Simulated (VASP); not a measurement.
# LaAgS2 (alpha-NaFeO2 type (invented)) in VASP: further runs, part 2 of 2

VASP 6.6.1. Earlier steps stand in the parts before.

## Step 4: Relaxation of the atoms, LDA (strain hydro of +0.005)

Contents of INCAR:

```
  ALGO = Normal
  EDIFF = 1E-6
  EDIFFG = -0.002
  ENCUT = 520
  IBRION = 2
  ISIF = 2
  ISMEAR = 0
  LASPH = T
  LCHARG = F
  LREAL = F
  LWAVE = F
  NELM = 60
  NSW = 50
  PREC = Accurate
  SIGMA = 0.01
```

Contents of KPOINTS:

```
k-points
0
Gamma
  6 6 6
```

Contents of POSCAR:

```
LaAgS2
1.0
    2.1093015222      1.2178056643      5.5775143462
   -2.1093015222      1.2178056643      5.5775143462
    0.0000000000     -2.4356117406      5.5775142563
Ag La S
1 1 2
Direct
    1.0000000000      0.0000000000      0.0000000000
    0.5000000000      0.5000000000      0.5000000000
    0.2546520149      0.2546520149      0.2546520149
    0.7453479851      0.7453479851      0.7453479851
```

Potentials or basis: VASP PAW LDA potentials, release 64 (Ag, La, S).

Command:

```bash
cat potpaw_LDA.64/Ag/POTCAR potpaw_LDA.64/La/POTCAR potpaw_LDA.64/S/POTCAR > POTCAR
mpirun -np 1 vasp_std > vasp.out
```

OUTCAR:

```text
EDIFF = 1E-6
   EDIFFG = -0.002
   ENCUT = 520
   IBRION = 2
   ISIF = 2
   ISMEAR = 0
   LASPH = T
   LREAL = F
   NELM = 60
   NSW = 50
   PREC = Accurate

 ion  position               nearest neighbor table
   1  0.000  0.000  0.000-   4 2.77   4 2.77   3 2.77   3 2.77   4 2.77   3 2.77
   2  0.500  0.500  0.500-   3 2.85   3 2.85   4 2.85   4 2.85   3 2.85   4 2.85
   3  0.255  0.255  0.255-   1 2.77   1 2.77   1 2.77   2 2.85   2 2.85   2 2.85
   4  0.745  0.745  0.745-   1 2.77   1 2.77   1 2.77   2 2.85   2 2.85   2 2.85

  LATTYP: Found a trigonal (rhomboedric) cell.
 ALAT       =     6.0861210824
 COS(alpha) =     0.7597706030

  Lattice vectors:

 A1 = (   2.1093015222,   1.2178056643,   5.5775143462)
 A2 = (  -2.1093015222,   1.2178056643,   5.5775143462)
 A3 = (   0.0000000000,  -2.4356117406,   5.5775142563)

Analysis of symmetry for initial positions (statically):
[... 300 lines left out ...]

  energy without entropy =      -24.08173120  energy(sigma->0) =      -24.08173120

 E-fermi :   6.6061     XC(G=0): -10.7536

 val. band max:        6.5299597271   @ k =   0.3333   0.3333   0.0000
 cond. band min:       8.6246926761   @ k =   0.3333   0.3333   0.0000
 fundamental gap:      2.0947329490
 Fermi energy:         6.6061493075

 k-point     1 :       0.0000    0.0000    0.0000
  band No.  band energies     occupation
      1     -24.8458      2.00000
      2      -9.1227      2.00000
      3      -8.5256      2.00000
      4      -8.5256      2.00000
      5      -5.7590      2.00000
      6      -4.0004      2.00000
[... 565 lines left out ...]
     20       9.5683      0.00000
     21       9.6168      0.00000

 [... further k-points ...]

------------------------ aborting loop because EDIFF is reached ----------------------------------------

  FORCE on cell =-STRESS in cart. coord.  units (eV):
  Direction    XX          YY          ZZ          XY          YZ          ZX
  --------------------------------------------------------------------------------------
  -------------------------------------------------------------------------------------
  Total       -0.7245875     -0.7245875     -0.5072221      0.0000000     -0.0000000      0.0000000
  in kB      -13.5049431    -13.5049431     -9.4536625      0.0000000     -0.0000001      0.0000000
  external PRESSURE =     -12.1545162 kB  Pullay stress =       0.0000000 kB
[... 19 lines left out ...]
  FREE ENERGIE OF THE ION-ELECTRON SYSTEM (eV)
  ---------------------------------------------------
  free  energy   TOTEN  =       -24.0817312011 eV

  energy  without entropy=      -24.0817312011  energy(sigma->0) =      -24.08173120

 reached required accuracy - stopping structural energy minimisation
```

Run time: 4 min. Hardware: 1 thread of Intel Xeon Platinum 8259CL at 2.50GHz (Skylake/Cascade Lake), shared host; peak memory 0.33 GiB.

Results:

```
Free energy               : -24.0817 eV
Energy gained by relaxing : 0.1 meV/atom
Ionic steps               : 4
Pressure after relaxing   : -1.2 GPa
Band gap on the k mesh    : 2.09 eV
```

Stress tensor (GPa, compression positive):
```
-1.35  0.00  0.00
 0.00 -1.35  0.00
 0.00  0.00 -0.95
```

The path:
```csv
step,energy change (eV),largest force (eV/Å),pressure (GPa)
1,0.0000,0.0541,-1.29
2,-0.0002,0.0358,-1.27
3,-0.0004,0.0034,-1.21
4,-0.0004,0.0010,-1.22
```

Final structure:
```
Ag La S
1.0
     2.10930    1.21781    5.57751
    -2.10930    1.21781    5.57751
     0.00000   -2.43561    5.57751
Ag La S
1 1 2
Cartesian
  0.0000 0.0000 0.0000
  0.0000 0.0000 8.3663
  0.0000 0.0000 4.2537
  0.0000 0.0000 12.4788
```

Caveat: the cell differs from its parent crystal (strain hydro of +0.005); spin-orbit coupling is left out, which moves the levels of the heavy elements.

## Step 5: Relaxation of the atoms, LDA (strain xx of -0.005)

Contents of INCAR:

```
SYSTEM = LaAgS2
PREC = Accurate
ENCUT = 520
EDIFF = 1E-6
ISMEAR = 0
SIGMA = 0.01
LREAL = .False.
LASPH = .True.
NELM = 80
ALGO = Normal
ISIF = 2
LWAVE = .False.
LCHARG = .False.
GGA = CA
IBRION = 2
NSW = 50
EDIFFG = -0.002
```

Contents of KPOINTS:

```
regular mesh
0
Gamma
  6 6 6
  0 0 0
```

Contents of POSCAR:

```
LaAgS2
1.0
    2.0883134473      1.2117469297      5.5497655187
   -2.0883134473      1.2117469297      5.5497655187
    0.0000000000     -2.4234942693      5.5497654291
Ag La S
1 1 2
Direct
    1.0000000000      0.0000000000      0.0000000000
    0.5000000000      0.5000000000      0.5000000000
    0.2546520149      0.2546520149      0.2546520149
    0.7453479851      0.7453479851      0.7453479851
```

Potentials or basis: VASP PAW LDA potentials, release 64 (Ag, La, S).

Command:

```bash
cat potpaw_LDA.64/Ag/POTCAR potpaw_LDA.64/La/POTCAR potpaw_LDA.64/S/POTCAR > POTCAR
mpirun -np 1 vasp_std > vasp.out
```

OUTCAR:

```text
SYSTEM = LaAgS2
   PREC = Accurate
   ENCUT = 520
   EDIFF = 1E-6
   ISMEAR = 0
   LREAL = .False.
   LASPH = .True.
   NELM = 80
   ISIF = 2
   GGA = CA
   IBRION = 2
   NSW = 50
   EDIFFG = -0.002

 ion  position               nearest neighbor table
   1  0.000  0.000  0.000-   4 2.75   4 2.75   3 2.75   3 2.75   4 2.75   3 2.75
   2  0.500  0.500  0.500-   3 2.82   3 2.82   4 2.82   4 2.82   3 2.83   4 2.83
   3  0.255  0.255  0.255-   1 2.75   1 2.75   1 2.75   2 2.82   2 2.82   2 2.83
   4  0.745  0.745  0.745-   1 2.75   1 2.75   1 2.75   2 2.82   2 2.82   2 2.83

  LATTYP: Found a base centered monoclinic cell.
 ALAT       =     7.2704823980
 B/A-ratio  =     0.5744635178
 C/A-ratio  =     0.8329353599
 COS(beta)  =    -0.4001911185

  Lattice vectors:

 A1 = (   2.0883134473,   3.6352411990,   0.0000000896)
 A2 = (  -2.0883134473,   3.6352411990,   0.0000000896)
 A3 = (   0.0000000000,  -2.4234942693,   5.5497654291)

Analysis of symmetry for initial positions (statically):
=====================================================================
 Subroutine PRICEL returns:
 Original cell was already a primitive cell.

 Routine SETGRP: Setting up the symmetry group for a
 base centered monoclinic supercell.

 Subroutine GETGRP returns: Found  4 space group operations
 (whereof  4 operations were pure point group operations)
 out of a pool of  4 trial point group operations.

The static configuration has the point symmetry C_2h.

Analysis of symmetry for dynamics (positions and initial velocities):
=====================================================================
 Subroutine PRICEL returns:
 Original cell was already a primitive cell.

 Routine SETGRP: Setting up the symmetry group for a
 base centered monoclinic supercell.

 Subroutine GETGRP returns: Found  4 space group operations
 (whereof  4 operations were pure point group operations)
 out of a pool of  4 trial point group operations.

The dynamic configuration has the point symmetry C_2h.

[... 130 lines left out ...]
   IVDW    =     0    specifies the selected vdW correction
   LEPSILON=     F    determine dielectric tensor
   LRPA    =     F    only Hartree local field effects (RPA)
 conjugate gradient relaxation of ions
 non-spin polarized calculation
 Gauss-broadening in eV      SIGMA  =   0.01
  energy-cutoff  :      520.00
  volume of cell :       84.26
 maximum number of plane-waves:      2304
 NGX is ok and might be reduce to    48
   NGX = 23   NGY = 23   NGZ = 23

--------------------------------------- Ionic step        1  -------------------------------------------

 number of electron      34.0000000 magnetization

 Free energy of the ion-electron system (eV)
  ---------------------------------------------------
  ext. energy  EPLUGINS =         0.00000000
  ---------------------------------------------------
  free energy    TOTEN  =       -24.08521217 eV

  energy without entropy =      -24.08521217  energy(sigma->0) =      -24.08521217

------------------------ aborting loop because EDIFF is reached ----------------------------------------

  FORCE on cell =-STRESS in cart. coord.  units (eV):
  Direction    XX          YY          ZZ          XY          YZ          ZX
  --------------------------------------------------------------------------------------
  -------------------------------------------------------------------------------------
  Total        0.4066405      0.1780182      0.1662589      0.0000000      0.0193312      0.0000000
  in kB        7.7319252      3.3848649      3.1612727      0.0000000      0.3675664      0.0000000
  external PRESSURE =       4.7593542 kB  Pullay stress =       0.0000000 kB
[... 215 lines left out ...]
--------------------------------------- Ionic step        7  -------------------------------------------

 number of electron      34.0000000 magnetization

 Free energy of the ion-electron system (eV)
  ---------------------------------------------------
  ext. energy  EPLUGINS =         0.00000000
  ---------------------------------------------------
  free energy    TOTEN  =       -24.08532869 eV

  energy without entropy =      -24.08532869  energy(sigma->0) =      -24.08532869

 E-fermi :   6.9093     XC(G=0): -10.8485

 val. band max:        6.7918312556   @ k =   0.3333  -0.0000   0.3333
 cond. band min:       8.8538154226   @ k =   0.3333   0.3333  -0.0000
 fundamental gap:      2.0619841670
 Fermi energy:         6.9092922778

 k-point     1 :       0.0000    0.0000    0.0000
  band No.  band energies     occupation
      1     -24.5574      2.00000
      2      -8.8874      2.00000
      3      -8.2414      2.00000
      4      -8.2378      2.00000
      5      -5.6127      2.00000
      6      -3.7509      2.00000
[... 565 lines left out ...]
     20       9.7568      0.00000
     21      10.0437      0.00000

 [... further k-points ...]

------------------------ aborting loop because EDIFF is reached ----------------------------------------

  FORCE on cell =-STRESS in cart. coord.  units (eV):
  Direction    XX          YY          ZZ          XY          YZ          ZX
  --------------------------------------------------------------------------------------
  -------------------------------------------------------------------------------------
  Total        0.3536097      0.2146746      0.1600927      0.0000000     -0.0316685      0.0000000
  in kB        6.7235893      4.0818554      3.0440273      0.0000000     -0.6021500      0.0000000
  external PRESSURE =       4.6164907 kB  Pullay stress =       0.0000000 kB
[... 19 lines left out ...]
  FREE ENERGIE OF THE ION-ELECTRON SYSTEM (eV)
  ---------------------------------------------------
  free  energy   TOTEN  =       -24.0853286871 eV

  energy  without entropy=      -24.0853286871  energy(sigma->0) =      -24.08532869

 reached required accuracy - stopping structural energy minimisation
```

OSZICAR:

```text
N       E                     dE             d eps       ncg     rms          rms(c)
DAV:   1     0.286265061865E+03    0.28627E+03   -0.14140E+04  2920   0.218E+03
DAV:   2     0.352846511221E+02   -0.25098E+03   -0.23603E+03  3468   0.347E+02
[... 37 lines left out ...]
DAV:   2    -0.240853286324E+02   -0.18014E-05   -0.19811E-05  4479   0.393E-02    0.311E-03
DAV:   3    -0.240853285108E+02    0.12156E-06   -0.28872E-07  1923   0.502E-03
   6 F= -.24085329E+02 E0= -.24085329E+02  d E =-.171466E-05
       N       E                     dE             d eps       ncg     rms          rms(c)
DAV:   1    -0.240853267265E+02    0.19059E-05   -0.28339E-04  2956   0.806E-02    0.833E-03
DAV:   2    -0.240853288099E+02   -0.20834E-05   -0.23227E-05  4345   0.509E-02    0.411E-03
DAV:   3    -0.240853286871E+02    0.12283E-06   -0.40685E-07  2003   0.542E-03
   7 F= -.24085329E+02 E0= -.24085329E+02  d E =-.189092E-05
```

Wall time 9.5 min (1 thread of Intel Xeon 8259CL, shared host); peak memory 0.39 GiB.

Results:

| Item | Value |
| --- | --- |
| Free energy | -24.0853 eV |
| Energy gained by relaxing | 0.0 meV/atom |
| Ionic steps | 7 |
| Pressure after relaxing | 0.5 GPa |
| Band gap on the k mesh | 2.06 eV |

Step by step:
| step | energy change (eV) | largest force (eV/Å) | pressure (GPa) |
| --- | --- | --- | --- |
| 1 | 0.0000 | 0.0256 | 0.48 |
| 2 | -0.0001 | 0.0183 | 0.47 |
| 3 | -0.0001 | 0.0042 | 0.45 |
| 4 | -0.0001 | 0.0039 | 0.45 |
| 5 | -0.0001 | 0.0041 | 0.45 |
| 6 | -0.0001 | 0.0024 | 0.46 |
| 7 | -0.0001 | 0.0007 | 0.46 |

Final structure:
```
Ag La S
1.0
     2.08831    1.21175    5.54977
    -2.08831    1.21175    5.54977
     0.00000   -2.42349    5.54977
Ag La S
1 1 2
Direct
  0.00000 0.00000 0.00000
  0.50000 0.50000 0.50000
  0.25533 0.25533 0.25340
  0.74467 0.74467 0.74660
```

Caveat: the cell differs from its parent crystal (strain xx of -0.005); spin-orbit coupling is left out, which moves the levels of the heavy elements.

## Step 6: The runs side by side

```tsv
task	cell	k mesh	gap on the mesh (eV)	pressure (GPa)	largest force (eV/Å)
single point	a = 6.086 Å, angles 40.6°, 4 atoms	6 × 6 × 6	2.09	-1.2	0.01
single point	a = 6.056 Å, angles 40.6°, 4 atoms	9 × 9 × 9	1.93	0.0	0.01
relaxation of the atoms	atoms relaxed from a = 6.086 Å, angles 40.6°, 4 atoms	6 × 6 × 6	2.09	-1.2	-
relaxation of the atoms	atoms relaxed from a = 6.052, b = 6.052, c = 6.056 Å, angles 40.5, 40.5, 40.4°, 4 atoms	6 × 6 × 6	2.06	0.5	-
```

Alike in all rows: level LDA; potentials or basis VASP PAW LDA potentials, release 64 (Ag, La, S); no spin polarisation; cutoff (eV) 520; smearing gaussian 0.01 eV.

Caveats: spin-orbit coupling is left out, which moves the levels of the heavy elements; an odd mesh through Γ misses points on the zone boundary, where band edges can lie (at least some runs).

Absolute energies hang on the potentials; compare differences alone.
